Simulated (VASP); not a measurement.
A VASP calculation is set up with these files.

**KPOINTS**
```
Automatic mesh
0
Gamma
5 5 3
0 0 0
```

POSCAR:
```
MgI2
1
    2.0750000000    -3.5940050000     0.0000000000
    2.0750000000     3.5940050000     0.0000000000
    0.0000000000     0.0000000000     6.8600000000
Mg I
1 2
Direct
  0.0219596345   0.0358716908   0.0000000000
  0.3333330000   0.6666670000   0.2420000000
  0.6666670000   0.3333330000   0.7580000000
```

INCAR:
```
SYSTEM = MgI2
PREC = Accurate
ENCUT = 400
EDIFF = 1E-6
NELM = 100
ALGO = Normal
LREAL = .FALSE.
LASPH = .TRUE.
ISMEAR = 0
SIGMA = 0.05
GGA = PE
LMAXMIX = 4
LWAVE = .FALSE.
LCHARG = .FALSE.
ISIF = 3
IBRION = 3
NSW = 40
EDIFFG = -0.01
POTIM = 2.0
```

POTCAR, in this order: Mg I (PBE.64 set). Program: vasp_std.

### Question
What happens when VASP runs on this input?

### Answer
There is a fault: POTIM is too large for the ionic optimiser. VASP stops with an error: Orbital orthonormalization failed in the inversion of matrix LAPACK: Routine ZPOTRF failed! kpoint: 1 spin: 1 Possible solutions for this issue are: - Please check whether the atoms are too close to each other. - Decreasing POTIM might help during relaxations or MDs. - Deleting CHGCAR or WAVECAR if incompatible with the structure. - Try calculating without symmetrizing (ISYM = 0 or ISYM = -1). ----> I REFUSE TO CONTINUE WITH THIS SICK JOB ... BYE!!! <----

### standard output
```
...
DAV:  13     0.272072207652E+03    0.68699E+00   -0.10816E-01  1064   0.153E+00    0.185E+01
DAV:  14     0.275729366786E+03    0.36572E+01   -0.24541E-01  1200   0.200E+00    0.605E+00
DAV:  15     0.275878913342E+03    0.14955E+00   -0.68059E-01   956   0.135E+00    0.225E+00
DAV:  16     0.276241765106E+03    0.36285E+00   -0.43077E-02  1084   0.605E-01    0.211E+00
DAV:  17     0.276219267915E+03   -0.22497E-01   -0.17953E-02  1140   0.424E-01    0.229E+00
DAV:  18     0.276314608288E+03    0.95340E-01   -0.28788E+00  1216   0.154E+00BRMIX: very serious problems
 the old and the new charge density differ
 old charge density:    16.00045 new   16.00029
    0.206E+00
DAV:  19     0.275769944923E+03   -0.54466E+00   -0.14001E-01  1216   0.195E+00    0.352E+00
DAV:  20     0.275998167939E+03    0.22822E+00   -0.73894E-02  1164   0.785E-01    0.250E+00
DAV:  21     0.276692941176E+03    0.69477E+00   -0.39589E-02  1196   0.122E+00    0.487E-01
DAV:  22     0.276493504686E+03   -0.19944E+00   -0.27944E-02  1040   0.473E-01    0.978E-01
DAV:  23     0.276481626451E+03   -0.11878E-01   -0.15755E-02  1216   0.725E-01    0.119E+00
DAV:  24     0.276489967877E+03    0.83414E-02   -0.76107E-02  1160   0.758E-01    0.991E-01
DAV:  25     0.276504947753E+03    0.14980E-01   -0.52159E-02  1176   0.651E-01    0.527E-01
DAV:  26     0.276443902971E+03   -0.61045E-01   -0.28238E-02  1072   0.457E-01    0.258E-01
DAV:  27     0.276435164403E+03   -0.87386E-02   -0.58147E-03  1208   0.209E-01    0.196E-01
DAV:  28     0.276430158569E+03   -0.50058E-02   -0.33447E-03  1152   0.165E-01    0.121E-01
DAV:  29     0.276429875914E+03   -0.28265E-03   -0.18896E-04  1080   0.834E-02    0.846E-02
DAV:  30     0.276426846890E+03   -0.30290E-02   -0.10116E-03  1084   0.923E-02    0.417E-02
DAV:  31     0.276425989121E+03   -0.85777E-03   -0.11724E-04  1192   0.570E-02    0.997E-02
DAV:  32     0.276427824439E+03    0.18353E-02   -0.41294E-04  1076   0.584E-02    0.332E-02
DAV:  33     0.276426222713E+03   -0.16017E-02   -0.25316E-04  1004   0.467E-02    0.289E-02
DAV:  34     0.276426362571E+03    0.13986E-03   -0.22184E-05  1144   0.134E-02    0.946E-03
DAV:  35     0.276426233844E+03   -0.12873E-03   -0.90444E-06  1192   0.949E-03    0.820E-03
DAV:  36     0.276426225423E+03   -0.84209E-05   -0.66341E-07   900   0.237E-03    0.713E-03
DAV:  37     0.276426219226E+03   -0.61970E-05   -0.14932E-07   872   0.143E-03    0.760E-03
DAV:  38     0.276426221265E+03    0.20394E-05   -0.33506E-07   912   0.407E-03    0.270E-03
DAV:  39     0.276426204147E+03   -0.17118E-04   -0.24214E-06  1124   0.442E-03    0.388E-03
DAV:  40     0.276426207864E+03    0.37173E-05   -0.33622E-07   824   0.165E-03    0.133E-03
DAV:  41     0.276426205143E+03   -0.27215E-05   -0.17128E-07   772   0.124E-03    0.190E-03
DAV:  42     0.276426205503E+03    0.36047E-06   -0.11834E-08   780   0.521E-04
   4 F= 0.27642621E+03 E0= 0.27644756E+03  d E =0.231292E+03
  1.110223024625157E-016
quench:  g(F)=  0.482E+02 g(S)=  0.678E+03 dE (1.order)=-0.750E+03
 bond charge predicted

 -----------------------------------------------------------------------------
|                                                                             |
|     EEEEEEE  RRRRRR   RRRRRR   OOOOOOO  RRRRRR      ###     ###     ###     |
|     E        R     R  R     R  O     O  R     R     ###     ###     ###     |
|     E        R     R  R     R  O     O  R     R     ###     ###     ###     |
|     EEEEE    RRRRRR   RRRRRR   O     O  RRRRRR       #       #       #      |
|     E        R   R    R   R    O     O  R   R                               |
|     E        R    R   R    R   O     O  R    R      ###     ###     ###     |
|     EEEEEEE  R     R  R     R  OOOOOOO  R     R     ###     ###     ###     |
|                                                                             |
|     Orbital orthonormalization failed in the inversion of matrix            |
|     LAPACK: Routine ZPOTRF failed! kpoint: 1 spin: 1                        |
|                                                                             |
|     Possible solutions for this issue are:                                  |
|     - Please check whether the atoms are too close to each other.           |
|     - Decreasing POTIM might help during relaxations or MDs.                |
|     - Deleting CHGCAR or WAVECAR if incompatible with the structure.        |
|     - Try calculating without symmetrizing (ISYM = 0 or ISYM = -1).         |
|                                                                             |
|       ---->  I REFUSE TO CONTINUE WITH THIS SICK JOB ... BYE!!! <----       |
|                                                                             |
 -----------------------------------------------------------------------------
```

To mend it, set IBRION = 2, remove POTIM.

The mended run (PBE GGA, plane waves, VASP's PBE PAW potentials (set 64)) converges, and its OSZICAR ends with
```
  20 F= -.77336634E+01 E0= -.77336634E+01  d E =-.119920E-03
```

The compound is MgI2 in the 1T layered structure. In the starting cell atoms are displaced from their ideal sites.
